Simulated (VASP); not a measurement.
CoO (space group Fm-3m): the measured cell of entry 1533087 of the Crystallography Open Database is

```
CELL_PARAMETERS angstrom
      0.00000     2.13150     2.13150
      2.13150     0.00000     2.13150
      2.13150     2.13150     0.00000
ATOMIC_POSITIONS crystal
  Co 0.00000 0.00000 0.00000
  O  0.50000 0.50000 0.50000
```

Computed with r2SCAN meta-GGA, VASP's PBE PAW potentials (set 64) (plane waves; VASP). Settings: 520 eV cut-off, 17×17×17 Γ-centred mesh, tetrahedra with Blöchl corrections, potentials Co O.

The calculation is for a static lattice at zero pressure; the measurement, whose temperature isn't given here, holds thermal and zero-point expansion. The entry's conditions were not checked, so it may have been measured under pressure.

The moments were started parallel, and the run ended as a ferromagnetic metal. Real CoO is an insulator that orders antiferromagnetically when cooled. Other spin orders were not tried in this run, so the computed cell isn't that of the ground state, and the difference from the measured cell can't be put down to the functional alone.

**Question.** How far does the relaxed conventional cell lie from the measured one?

**Answer.** 
```
             measured  computed  difference
-----------  --------  --------  ----------
a (Å)           4.263     4.209      -1.3 %
V (Å³/atom)      9.68      9.32      -3.8 %
```

The structure comes from a measured CoO entry (Fm-3m) of the Crystallography Open Database, whose conditions weren't checked. It was relaxed first. Symmetry was kept, so distortions that lower it aren't found.
